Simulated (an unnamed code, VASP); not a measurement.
**Cross-check of HfS2 (1T-HfS2 bilayer, AA) between VASP and the unnamed code**

Wanted: the spread between two codes on one cell, functional and k mesh. Of the first pair: The structure shown is the start of the unnamed-code relaxation below; VASP solves that cell, so the two are compared at the walk's first step.

Main program and level: unnamed code; plane waves, with VASP 6.6.1 beside it; PBEsol with D3(BJ).

## Step 1: Set-up

The cell holds 6 atoms: 4 S and 2 Hf. Its edges and angles: a = 3.640 Å, b = 3.640 Å, c = 49.824 Å, α = 90.0°, β = 90.0°, γ = 120.0°. Vacuum lies along c.

Structure file:

```cif
data_structure
_symmetry_space_group_name_H-M 'P 1'
_symmetry_Int_Tables_number 1
_cell_length_a 3.6400
_cell_length_b 3.6400
_cell_length_c 49.8243
_cell_angle_alpha 90.000
_cell_angle_beta 90.000
_cell_angle_gamma 120.000
_cell_volume 571.71
loop_
_atom_site_label
_atom_site_type_symbol
_atom_site_fract_x
_atom_site_fract_y
_atom_site_fract_z
_atom_site_occupancy
S1 S 0.66667 0.33333 0.40542 1
S2 S 0.33333 0.66667 0.46989 1
S3 S 0.66667 0.33333 0.53011 1
S4 S 0.33333 0.66667 0.59458 1
Hf5 Hf 0.00000 0.00000 0.43766 1
Hf6 Hf 0.00000 0.00000 0.56234 1
```

## Step 2: unnamed code: relaxation, PBEsol with D3(BJ)

The unnamed code runs on its default PAW (the set named soft_2) files.

The two programs are compared at the cell with which this relaxation starts, whose forces are those of its first step.

Contents of input.yaml:

```yaml
crystal:
  lattice:
    - [3.64, 0.0, 0.0]
    - [-1.82, 3.1523324698, 0.0]
    - [0.0, 0.0, 49.824318383]
  atoms:
    - { symbol: S, position: [0.6666666667, 0.3333333333, 0.4054245127] }
    - { symbol: Hf, position: [0.0, 0.0, 0.437659366] }
    - { symbol: S, position: [0.3333333333, 0.6666666667, 0.4698942194] }
    - { symbol: S, position: [0.6666666667, 0.3333333333, 0.5301057806] }
    - { symbol: Hf, position: [0.0, 0.0, 0.562340634] }
    - { symbol: S, position: [0.3333333333, 0.6666666667, 0.5945754873] }
  periodic: [true, true, false]
kpoints:
  mp_grid: { grid: [12, 12, 1] }
hamiltonian:
  xc: pbesol
  dispersion: d3bj
scf:
  occupations: { method: fermi_dirac, width: 0.05 }
  convergence: { dr2_threshold: 1.0e-09 }
relax:
  f_tol: 0.004
  max_steps: 90
  cell: {}
output:
  write_potential: true
  write_density: true
  volumetric_format: npy
```

The run is started by

```bash
$ dft run input.yaml --threads 4 --pin off --max-ram 12288MiB --backend cpu --events-out ev --progress --plain --runs-dir out
```

Numbers of over 12 decimals in the logs are rounded to 6 here.

Log:

```text
Warning: relax.cell: scf.convergence.dr2_threshold = 1e-9 eV is looser than the 1.59022901987e-10 eV advised for a relaxation that steers and ends on the stress (1e-10 eV for each atom of the cell: 6, times the square of relax.cell.stress_2d_tol = 0.05 N/m over 19.4 Å (the atoms' height at the walk's start and 5 Å past either face), 2.574e-2 GPa, over a crystal's default 0.05). What an SCF threshold leaves in a stress goes as its square root, and in the free energy as the threshold itself, and one threshold admits the most on a small cell: [figures from the program's tests cut] Set scf.convergence.dr2_threshold to 1.59022901987e-10 eV or tighter. [rest of the remark cut]
Engine: dft, aarch64-unknown-linux-gnu
Pseudopotentials: kind: paw
Pseudopotential: S, paw, valence charge 6, recommended cutoff 420 eV (normal), S.paw
Pseudopotential: Hf, paw, valence charge 26, recommended cutoff 420 eV (normal), Hf.paw
Functional definition: PBEsol
  exchange = pbesol_x
  correlation = pbesol_c
Crystal: 6 atoms, lattice volume = 571.709 Å³
Basis set: ecut = 420 eV, 11003 PW (Γ), exchange–correlation on 50×50×720 points (8 copies of the dense FFT grid, shifted against one another)
Bands: 46, of which v1, the nominal top of the filled ones, is band 38 counted from 1 (37 counted from 0)
Symmetry: 12 space group operations
Space group: P-3m1 (ITA 164), of the structure as read, at distance tolerance 8.3e-5 Å
k-points: 19 of 144
Non-local potential: S, projectors of the file, l = 0: 2, l = 1: 2, l = 2: 2
Non-local potential: Hf, projectors of the file, l = 0: 3, l = 1: 2, l = 2: 2, l = 3: 3
PAW form: soft (Blöchl's): semilocal exchange-correlation on the pseudo side does not see the compensation charge
PAW frozen core: S, regenerated for the run's functional, and the local potential with it (the file was generated under x = pbe(κ = 0.804, μ = 0.219515), c = pbe(β = 0.066725))
PAW frozen core: Hf, regenerated for the run's functional, and the local potential with it (the file was generated under x = pbe(κ = 0.804, μ = 0.219515), c = pbe(β = 0.066725))
PAW one-centre angular grid: S, 110 points (default); XC on 64 Gauss nodes
PAW one-centre angular grid: Hf, 590 points (default); XC on 64 Gauss nodes
Initial density: superposition of atomic densities (neutral atoms: chi_scale 0, normalization atom), corrected by the library's trained network
Initial wavefunctions: pseudopotential atomic-orbital guess
Functional: x = pbesol(κ = 0.804, μ = 0.123457), c = pbesol(β = 0.046)
SCF iter   1: F=—  HF=-34745.783149 eV  |F-HF|=—  |Δ(HF+E_count)|=         —  Δρ=2.98e-3  dr2=1.18e-1  ethr=1.77e-3  ⟨swp⟩=10.5  Hψ=4800  notcnv=0  defer=6
preconditioner: auto → Resta (q_TF=auto, 1.949 Å⁻¹)  ε∞=2.1  [insulator: Δε(μ)=0.573 eV  Ē_g=11.427 eV  σ=0.050 eV  W_gap=0.99  n_scr=30 (ndim 8)  ℏωp=12.0 eV  f_vac=0.743  D(μ)=0.01/eV (n_scr^D=0)  ε∞_Penn≈2.1  vacuum switching on, ρ_ref=9.5e-3 e/Å³]
SCF iter   2: F=—  HF=-34745.771812 eV  |F-HF|=—  |Δ(HF+E_count)|=   1.13e-2  Δρ=1.36e-3  dr2=4.40e-2  ethr=1.56e-4  ⟨swp⟩=3.9  Hψ=2070  notcnv=0  defer=42
SCF iter   3: F=—  HF=-34745.764292 eV  |F-HF|=—  |Δ(HF+E_count)|=   7.52e-3  Δρ=5.34e-4  dr2=2.33e-3  ethr=5.79e-5  ⟨swp⟩=2.6  Hψ=1343  notcnv=0  defer=42
SCF iter   4: F=—  HF=-34745.765068 eV  |F-HF|=—  |Δ(HF+E_count)|=   7.77e-4  Δρ=3.32e-4  dr2=3.51e-3  ethr=3.06e-6  ⟨swp⟩=3.3  Hψ=1953  notcnv=0  defer=42
SCF iter   5: F=—  HF=-34745.764859 eV  |F-HF|=—  |Δ(HF+E_count)|=   2.10e-4  Δρ=1.20e-4  dr2=6.13e-5  ethr=3.06e-6  ⟨swp⟩=2.4  Hψ=1107  notcnv=0  defer=42
SCF iter   6: F=—  HF=-34745.765008 eV  |F-HF|=—  |Δ(HF+E_count)|=   1.49e-4  Δρ=3.31e-5  dr2=5.69e-6  ethr=8.07e-8  ⟨swp⟩=3.1  Hψ=2001  notcnv=0  defer=42
SCF iter   7: F=—  HF=-34745.765058 eV  |F-HF|=—  |Δ(HF+E_count)|=   5.02e-5  Δρ=1.48e-5  dr2=1.72e-6  ethr=7.49e-9  ⟨swp⟩=3.1  Hψ=2111  notcnv=0  defer=42
SCF iter   8: F=—  HF=-34745.765058 eV  |F-HF|=—  |Δ(HF+E_count)|=   2.88e-7  Δρ=8.30e-6  dr2=3.85e-7  ethr=2.27e-9  ⟨swp⟩=2.9  Hψ=1436  notcnv=0  defer=42
SCF iter   9: F=—  HF=-34745.765058 eV  |F-HF|=—  |Δ(HF+E_count)|=   2.71e-7  Δρ=1.85e-6  dr2=1.75e-8  ethr=5.07e-10  ⟨swp⟩=2.8  Hψ=1700  notcnv=0  defer=42
SCF iter  10: F=—  HF=-34745.765058 eV  |F-HF|=—  |Δ(HF+E_count)|=   2.16e-8  Δρ=4.55e-7  dr2=1.92e-9  ethr=2.30e-11  ⟨swp⟩=3.3  Hψ=2201  notcnv=0  defer=42
[...]
Initial wavefunctions: pseudopotential atomic-orbital guess (no wavefunctions were taken with the density)
iter 1 solved again at ethr=9.57e-8 eV; its pass at ethr=3.10e-3 eV (dr2=7.27e-5 eV) is discarded
SCF iter   1: F=—  HF=-34746.628756 eV  |F-HF|=—  |Δ(HF+E_count)|=         —  Δρ=1.82e-5  dr2=2.36e-7  ethr=9.57e-8  ⟨swp⟩=6.4  Hψ=10136  notcnv=0
preconditioner: auto → Resta (q_TF=auto, 1.964 Å⁻¹)  ε∞=2.1  [insulator: Δε(μ)=0.887 eV  Ē_g=11.717 eV  σ=0.050 eV  W_gap=1.00  n_scr=30 (ndim 8)  ℏωp=12.3 eV  f_vac=0.760  D(μ)=0.00/eV (n_scr^D=0)  ε∞_Penn≈2.1  vacuum switching on, ρ_ref=1.0e-2 e/Å³]
SCF iter   2: F=—  HF=-34746.628805 eV  |F-HF|=—  |Δ(HF+E_count)|=   4.93e-5  Δρ=1.33e-5  dr2=4.80e-7  ethr=3.11e-10  ⟨swp⟩=4.3  Hψ=2879  notcnv=0
SCF iter   3: F=—  HF=-34746.628805 eV  |F-HF|=—  |Δ(HF+E_count)|=   9.79e-8  Δρ=6.25e-6  dr2=7.14e-8  ethr=3.11e-10  ⟨swp⟩=2.4  Hψ=1694  notcnv=0
SCF iter   4: F=—  HF=-34746.628805 eV  |F-HF|=—  |Δ(HF+E_count)|=   2.23e-8  Δρ=2.66e-6  dr2=3.60e-8  ethr=9.40e-11  ⟨swp⟩=3.4  Hψ=2010  notcnv=0
SCF iter   5: F=—  HF=-34746.628805 eV  |F-HF|=—  |Δ(HF+E_count)|=   1.12e-9  Δρ=7.93e-7  dr2=4.07e-9  ethr=4.73e-11  ⟨swp⟩=2.8  Hψ=1403  notcnv=0
SCF iter   6: F=-34746.628805 eV  HF=-34746.628805 eV  |F-HF|=1.67e-10  |Δ(HF+E_count)|=  7.79e-10  Δρ=3.59e-7  dr2=4.51e-10  ethr=1.32e-12  ⟨swp⟩=14.8  Hψ=8673  notcnv=0
SCF 7 converged in 6 iterations: F = -34746.628805 eV  dr2 = 4.51e-10
relax step   7: F+E_penalty+E_count = -34746.62880504 eV  Δ(F+E_penalty+E_count) = +7.978e-4 eV  max|allowed force component| = 2.970e-3 eV/Å  Δτ_max = 0.0000 Å  P = -0.008 N/m  Ω = 546.496 Å³  fix = [c, alpha, beta]  reactions: c -0.000 N/m  stress off target by 8.22e-3 N/m on what of the cell is left free  SCF on the basis re-selected at this cell (its energy is not comparable with the rows above)  (6 SCF iters)
basis re-selected at this cell: Δ(F+E_penalty+E_count) = +7.978e-4 eV, ΔP = +0.003 N/m vs the last step (what re-selecting the basis moved, of the pressure what is left beyond the Pulay correction that the steps carried, after the strain that the cell walked since its last selection, with what the two solves' SCF thresholds leave and, on support functions, any second-order correction that the steps lacked; it is no measure of the basis error at this ecutwfc). The dense FFT grid was sized anew with the basis: this SCF ran on 24×24×360 points, the steps before it on 25×25×360, so part of this shift can come from that change (see relax.cell in the input reference). [rest of the remark cut]
WARN: The output density's exchange-correlation potential varies sharply where the density is thin. Do not read a vacuum level from v_tot or v_xc, or from such a field of the output density. On a cell that repeats whose density bears no net charge and no dipole along the vacuum's axis use v_es (v_loc + v_h of the components); under efield.dipole_correction with no amplitude use v_es + v_field, which holds any externa [...]
SCF converged after 6 iterations
Free energy (F): -34746.628805 eV
Harris-Foulkes:  -34746.628805 eV  (|F-HF|=1.67e-10)
Internal energy: -34746.628797 eV  (E = F + TS)
E sigma→0 (E₀):  -34746.628801 eV
Entropy (-TS):   -0.000008 eV (-0.001 meV/atom)
Fermi energy:    -5.770423 eV
--- Per-component energies (eV) ---
  E_band       = -1572.347233
  E_kinetic    = 1272.753157
  E_local      = -446455.144303  (includes V_loc(G=0)·N_el)
  E_nonlocal   = -2361.217586
  E_hartree    = 222015.729400
  E_xc         = -980.513290
  E_vxc        = -882.156508  (∫ρ·V_xc dr)
  E_paw        = -15950.370442  (= ΣΔE_a)
  E_vpaw       = 2821.965851  (= ΣTr[D̂ρ^β])
  E_aug_tail   = 0.000004  (compensation charges beyond the density's cutoff)
  E_ewald      = 207710.936912
  E_disp       = -1.552630  (pairwise vdW)
  E_core_change = 2.749980  (= ΣΔE_core)
  E_smearing   = -0.000008  (= −TS)
  E_closure    = -0.000000  (closes the sum)
  Σ components = -34746.628805   (vs F -34746.628805, Δ=0.00e0)
--- Forces (eV/Å), atoms counted from 1 ---
  atom   1  S     -0.00000000    -0.00000000     0.00191358
  atom   2  Hf     0.00000000     0.00000000    -0.00088941
  atom   3  S     -0.00000000     0.00000000    -0.00296963
  atom   4  S      0.00000000    -0.00000000     0.00296963
  atom   5  Hf     0.00000000    -0.00000000     0.00088941
  atom   6  S      0.00000000     0.00000000    -0.00191358
  max |Σ_I F_I| component: 9.25e-18 eV/Å
--- 2D stress c σ (N/m, compression-positive) ---
       -0.008221      -0.000000       0.000000
        0.000000      -0.008221      -0.000000
        0.000000      -0.000000      -0.000000
  P = ½ c Tr σ = -0.0082 N/m
--- Band table (eV; the first three rows and the last of 19) ---
  k-point 0: bands = [... 34 lower, -6.3198, -6.3198, -6.1897, -6.1897, -4.3031, -4.3031, -4.2617, -4.2617, ... 4 higher]
  k-point 1: bands = [... 34 lower, -6.7461, -6.5560, -6.4845, -6.4047, -4.2870, -4.2385, -4.0251, -3.9819, ... 4 higher]
  k-point 2: bands = [... 34 lower, -7.1151, -6.9783, -6.8067, -6.4855, -4.4760, -4.4485, -3.4549, -3.4402, ... 4 higher]
  k-point 18: bands = [... 34 lower, -8.4166, -8.1683, -8.1683, -8.0035, -3.5114, -3.3736, -2.8410, -2.8410, ... 4 higher]
  the weakly bound empty levels are not read free of the cell's end (no_gap_told)
--- Relaxed structure (6 steps of the walk, 6 accepted, 1 SCFs on fresh bases) ---
  F+E_penalty+E_count = -34746.62880504 eV   max|allowed force component| = 2.970e-3 eV/Å   (the final SCF, on the basis selected at the relaxed cell)
  cell:  # Å, volume = 546.4962 Å³
    - [3.558833, 0, 0]
    - [-1.779416, 3.082040, 0]
    - [0, 0, 49.824318383]
  atoms:
    - { symbol: S, position: [0.666667, 0.333333, 0.414543] }
    - { symbol: Hf, position: [-6.249361990771119e-18, 0, 0.443828] }
    - { symbol: S, position: [0.333333, 0.666667, 0.473088] }
    - { symbol: S, position: [0.666667, 0.333333, 0.526912] }
    - { symbol: Hf, position: [6.249361990771119e-18, 0, 0.556172] }
    - { symbol: S, position: [0.333333, 0.666667, 0.585457] }
```

Run time: 58 s. Hardware: 4 threads of Arm Neoverse V2, shared host; peak memory 1.2 GiB.

[end of part 1 of 2]

[Lines on the potential files, build, host, timing and source positions are cut from VASP's logs without a mark.]

[Logs are printed without paths, hosts, clocks, repeated set-up lines and the standing remarks that a program may print on its own settings, such as how far it seeks lower states.]

[Hosts, paths, dates, database ids (printed as entryN), source tags and the programs' standing remarks are cut or masked in the printed files.]

[VASP runs that did not converge can be left out without a line of their own.]
